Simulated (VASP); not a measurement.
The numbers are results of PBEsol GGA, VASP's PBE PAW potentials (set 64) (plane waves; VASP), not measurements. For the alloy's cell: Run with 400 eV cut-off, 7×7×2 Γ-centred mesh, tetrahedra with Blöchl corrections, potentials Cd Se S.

```json
[
 {"end member": "CdS (wurtzite)", "E (eV/atom)": "-3.4073", "V (Å³/atom)": "24.71", "gap (eV)": "1.10"},
 {"end member": "CdSe (wurtzite)", "E (eV/atom)": "-3.0865", "V (Å³/atom)": "28.09", "gap (eV)": "0.54"}
]
```

An ordered cell with a fraction 0.75 of the second end member relaxes to

```
CELL_PARAMETERS angstrom
      2.12910    -3.68771     0.00000
      2.12910     3.68771     0.00000
      0.00000     0.00000    13.87332
ATOMIC_POSITIONS crystal
  Cd 0.66667 0.33333 0.25260
  Cd 0.33333 0.66667 0.99792
  Cd 0.66667 0.33333 0.74229
  Cd 0.33333 0.66667 0.50792
  Se 0.66667 0.33333 0.44247
  Se 0.33333 0.66667 0.18778
  Se 0.66667 0.33333 0.93281
  S  0.33333 0.66667 0.69021
```

Task: Estimate the mixing energy, the deviation from a linear volume and the gap.

Result: Its energy is -3.1612 eV/atom, so the mixing energy is 5 meV/atom. The volume of 27.23 Å³/atom lies -0.0 % from the linear mean. The gap is 0.59 eV against a linear mean of 0.68 eV, a bowing parameter of 0.5 eV for this ordering.
